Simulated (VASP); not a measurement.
# TiAs (Pm-3m) in VASP: notebook

The runs below take TiAs through single point, with PBE.

Everything below comes from runs of VASP 6.6.1. Logs are shortened: lines on timing, memory, paths and dates and some standing lists are left out, and cuts for length are marked.

**1. The cell of the first run**

The structure is cubic, space group Pm-3m (No. 221). Conventional cell: a = 3.129 Å, b = 3.129 Å, c = 3.129 Å, α = 90.00°, β = 90.00°, γ = 90.00°. Ti (site symmetry m-3m) has 8 As at 2.71 Å and 6 Ti at 3.13 Å within 3.6 Å. As (site symmetry m-3m) has 8 Ti at 2.71 Å and 6 As at 3.13 Å within 3.6 Å.

**2. Single point, PBE**

File INCAR:

```
SYSTEM = TiAs
  PREC = Accurate
  ENCUT = 500
  EDIFF = 1E-6
  ISMEAR = -1
  SIGMA = 0.05
  LREAL = .FALSE.
  LASPH = .TRUE.
  NELM = 120
  ALGO = Normal
  ISIF = 2
  LWAVE = .FALSE.
  LCHARG = .TRUE.
  GGA = PE
  LELF = .TRUE.
  LVHAR = .TRUE.
  NBANDS = 16
  GGA_COMPAT = .FALSE.
```

File KPOINTS:

```
regular mesh
0
G
  8 8 8
  0 0 0
```

File POSCAR:

```
TiAs
1.0
    3.1293955788      0.0000000000      0.0000000000
    0.0000000000      3.1293955788      0.0000000000
    0.0000000000      0.0000000000      3.1293955788
Ti As
1 1
Direct
    0.5000000000      0.5000000000      0.5000000000
    0.0000000000      0.0000000000      0.0000000000
```

Potentials or basis: VASP PAW PBE potentials, release 64 (Ti_sv, As).

Launch:

```bash
$ cat potpaw_PBE.64/Ti_sv/POTCAR potpaw_PBE.64/As/POTCAR > POTCAR
$ mpirun -np 1 vasp_std > vasp.out
```

OUTCAR:

```text
SYSTEM = TiAs
   PREC = Accurate
   ENCUT = 500
   EDIFF = 1E-6
   ISMEAR = -1
   LREAL = .FALSE.
   LASPH = .TRUE.
   NELM = 120
   ISIF = 2
   GGA = PE

 ion  position               nearest neighbor table
   1  0.500  0.500  0.500-   2 2.71   2 2.71   2 2.71   2 2.71   2 2.71   2 2.71   2 2.71   2 2.71

   2  0.000  0.000  0.000-   1 2.71   1 2.71   1 2.71   1 2.71   1 2.71   1 2.71   1 2.71   1 2.71

  LATTYP: Found a simple cubic cell.
 ALAT       =     3.1293955788

  Lattice vectors:

 A1 = (   3.1293955788,   0.0000000000,   0.0000000000)
 A2 = (   0.0000000000,   3.1293955788,   0.0000000000)
 A3 = (   0.0000000000,   0.0000000000,   3.1293955788)

Analysis of symmetry for initial positions (statically):
=====================================================================
 Subroutine PRICEL returns:
 Original cell was already a primitive cell.

 Routine SETGRP: Setting up the symmetry group for a
 simple cubic supercell.

 Subroutine GETGRP returns: Found 48 space group operations
 (whereof 48 operations were pure point group operations)
 out of a pool of 48 trial point group operations.

The static configuration has the point symmetry O_h .

Analysis of symmetry for dynamics (positions and initial velocities):
=====================================================================
 Subroutine PRICEL returns:
 Original cell was already a primitive cell.

 Routine SETGRP: Setting up the symmetry group for a
 simple cubic supercell.

 Subroutine GETGRP returns: Found 48 space group operations
 (whereof 48 operations were pure point group operations)
 out of a pool of 48 trial point group operations.

The dynamic configuration has the point symmetry O_h .

 Subroutine INISYM returns: Found 48 space group operations
 (whereof 48 operations are pure point group operations),
 and found     1 'primitive' translations

----------------------------------------------------------------------------------------

                                     Primitive cell

  volume of cell :      30.6465

  direct lattice vectors                    reciprocal lattice vectors
     3.129395579  0.000000000  0.000000000     0.319550525  0.000000000  0.000000000
     0.000000000  3.129395579  0.000000000     0.000000000  0.319550525  0.000000000
     0.000000000  0.000000000  3.129395579     0.000000000  0.000000000  0.319550525

  length of vectors
     3.129395579  3.129395579  3.129395579     0.319550525  0.319550525  0.319550525

  position of ions in fractional coordinates (direct lattice)
     0.500000000  0.500000000  0.500000000
     0.000000000  0.000000000  0.000000000

[... 77 lines left out ...]
   LREAL  =      F    real-space projection
   EDIFFG = 0.1E-04   stopping-criterion for IOM
   NSW    =      0    number of steps for IOM
   IBRION =     -1    ionic relax: 0-MD 1-quasi-New 2-CG
   NFREE  =      0    steps in history (QN), initial steepest desc. (CG)
   ISIF   =      2    stress and relaxation
   ISYM   =      2    0-nonsym 1-usesym 2-fastsym
   POTIM  = 0.5000    time-step for ionic-motion
   TEBEG  =    0.0;   TEEND  =   0.0 temperature during run
   PSTRESS=    0.0 pullay stress
   NELECT =      17.0000    total number of electrons
   NUPDOWN=      -1.0000    fix difference up-down
   EMIN   =  10.00;   EMAX   =-10.00  energy-range for DOS
   EFERMI =   0.00;   METHOD = LEGACY
   ISMEAR =    -1;   SIGMA  =   0.05  broadening in eV -4-tet -1-fermi 0-gaus
   EFERMI_NEDOS =   21; number of points for ismear=-14 and -15
   IALGO  =     38    algorithm
   IMIX   =      4    mixing-type and parameters
     AMIX     =   0.40;   BMIX     =  1.00
     AMIX_MAG =   1.60;   BMIX_MAG =  1.00
  volume/ion in A,a.u.               =      15.32       103.41
  Fermi-wavevector in a.u.,A,eV,Ry     =   1.345129  2.541926 24.618009  1.809373
  Thomas-Fermi vector in A             =   2.473067
   LORBIT       =      0    0 simple, 1 ext, 2 COOP (PROOUT), +10 PAW based schemes
   GGA     = PE    functional components
   LHFCALC =     F    Hartree Fock is set to
   AEXX    =    0.0000 exact exchange contribution
   IVDW    =     0    specifies the selected vdW correction
   LEPSILON=     F    determine dielectric tensor
   LRPA    =     F    only Hartree local field effects (RPA)
 non-spin polarized calculation
  energy-cutoff  :      500.00
  volume of cell :       30.65
 maximum number of plane-waves:       804
 NGX is ok and might be reduce to    24
   NGX = 11   NGY = 11   NGZ = 11

 number of electron      16.9999993 magnetization

 Free energy of the ion-electron system (eV)
  ---------------------------------------------------
  ext. energy  EPLUGINS =         0.00000000
  ---------------------------------------------------
  free energy    TOTEN  =       -13.60809851 eV

  energy without entropy =      -13.59141451  energy(sigma->0) =      -13.59975651

 E-fermi :   9.2697     XC(G=0): -11.9036

 val. band max:        9.1824978968   @ k =   0.3750   0.3750   0.1250
 cond. band min:       9.2913028400   @ k =   0.5000   0.5000   0.2500
 fundamental gap:      0.1088049432
 Fermi energy:         9.2696909198

 k-point     1 :       0.0000    0.0000    0.0000
  band No.  band energies     occupation
      1     -47.4667      2.00000
      2     -23.6707      2.00000
      3     -23.6707      2.00000
      4     -23.6707      2.00000
      5      -4.4426      2.00000
      6       7.8548      2.00000
[... 433 lines left out ...]
      3     -23.8138      2.00000
      4     -23.6623      2.00000
      5      -1.3027      2.00000
      6       4.1928      2.00000
[... 8 lines left out ...]
     15      19.4098      0.00000
     16      19.5268      0.00000

 [... further k-points ...]

------------------------ aborting loop because EDIFF is reached ----------------------------------------

  FORCE on cell =-STRESS in cart. coord.  units (eV):
  Direction    XX          YY          ZZ          XY          YZ          ZX
  --------------------------------------------------------------------------------------
  -------------------------------------------------------------------------------------
  Total        1.6070673      1.6070673      1.6070673     -0.0000000     -0.0000000     -0.0000000
  in kB       84.0162431     84.0162431     84.0162431     -0.0000000     -0.0000000     -0.0000000
  external PRESSURE =      84.0162431 kB  Pullay stress =       0.0000000 kB

 VOLUME and BASIS-vectors are now :
 -----------------------------------------------------------------------------
  energy-cutoff  :      500.00
  volume of cell :       30.65
      direct lattice vectors                 reciprocal lattice vectors
     3.129395579  0.000000000  0.000000000     0.319550525  0.000000000  0.000000000
     0.000000000  3.129395579  0.000000000     0.000000000  0.319550525  0.000000000
     0.000000000  0.000000000  3.129395579     0.000000000  0.000000000  0.319550525

 POSITION                                       TOTAL-FORCE (eV/Angst)
 -----------------------------------------------------------------------------------
      1.56470      1.56470      1.56470         0.000000      0.000000      0.000000
      0.00000      0.00000      0.00000         0.000000      0.000000      0.000000
 -----------------------------------------------------------------------------------
    total drift:                                0.000000      0.000000     -0.000000

  FREE ENERGIE OF THE ION-ELECTRON SYSTEM (eV)
  ---------------------------------------------------
  free  energy   TOTEN  =       -13.6080985143 eV

  energy  without entropy=      -13.5914145082  energy(sigma->0) =      -13.59975651
```

OSZICAR:

```text
N       E                     dE             d eps       ncg     rms          rms(c)
DAV:   1     0.131796819589E+03    0.13180E+03   -0.83419E+03  1128   0.114E+03
DAV:   2    -0.445903261894E+01   -0.13626E+03   -0.13010E+03  1192   0.316E+02
DAV:   3    -0.150987640456E+02   -0.10640E+02   -0.10376E+02  1944   0.754E+01
DAV:   4    -0.155084588721E+02   -0.40969E+00   -0.40931E+00  1224   0.128E+01
DAV:   5    -0.155208421470E+02   -0.12383E-01   -0.12383E-01  1520   0.188E+00    0.109E+01
DAV:   6    -0.139387141684E+02    0.15821E+01   -0.65162E+00  1240   0.320E+01    0.434E+00
DAV:   7    -0.136227715446E+02    0.31594E+00   -0.11582E+00  1192   0.130E+01    0.249E+00
DAV:   8    -0.136266732591E+02   -0.39017E-02   -0.17305E-01  1376   0.454E+00    0.136E+00
DAV:   9    -0.136077876576E+02    0.18886E-01   -0.45474E-02  1224   0.274E+00    0.215E-01
DAV:  10    -0.136081285087E+02   -0.34085E-03   -0.12143E-03  1256   0.320E-01    0.476E-02
DAV:  11    -0.136081008029E+02    0.27706E-04   -0.12007E-04  1520   0.131E-01    0.140E-02
DAV:  12    -0.136080996684E+02    0.11345E-05   -0.17995E-05  1240   0.479E-02    0.870E-03
DAV:  13    -0.136080981664E+02    0.15021E-05   -0.98351E-07   968   0.934E-03    0.272E-03
DAV:  14    -0.136080985143E+02   -0.34793E-06   -0.10488E-07   616   0.387E-03
   1 F= -.13608099E+02 E0= -.13599757E+02  d E =-.166840E-01
```

stdout:

```text
POSCAR found type information on POSCAR TiAs
 POSCAR found :  2 types and       2 ions
 scaLAPACK will be used
 LDA part: xc-table for (Slater+PW92), standard interpolation
 POSCAR, INCAR and KPOINTS ok, starting setup
 FFT: planning ... GRIDC
 FFT: planning ... GRID_SOFT
 FFT: planning ... GRID
 WAVECAR not read
 entering main loop
```

Run time: 23 s. Hardware: 1 thread of Intel Xeon 8259CL, shared host; peak memory 0.14 GiB.

Results:

- Free energy: -13.6081 eV
- Pressure: 8.4 GPa

Levels at points of the mesh, in eV from the Fermi level:
| k point | band 6 | band 7 | band 8 | band 9 | band 10 | band 11 |
| --- | --- | --- | --- | --- | --- | --- |
| (0.00, 0.00, 0.00) | -1.41 | -1.41 | 0.85 | 0.85 | 0.85 | 1.99 |
| (0.50, 0.00, 0.00) | -7.00 | -1.05 | -1.05 | -0.56 | 2.17 | 2.96 |
| (0.50, 0.50, 0.00) | -4.54 | -4.54 | -1.37 | 0.85 | 0.85 | 2.46 |
| (0.50, 0.50, 0.50) | -5.11 | -5.11 | -5.11 | 3.04 | 3.04 | 3.32 |

(Continued in part 2 of 2.)
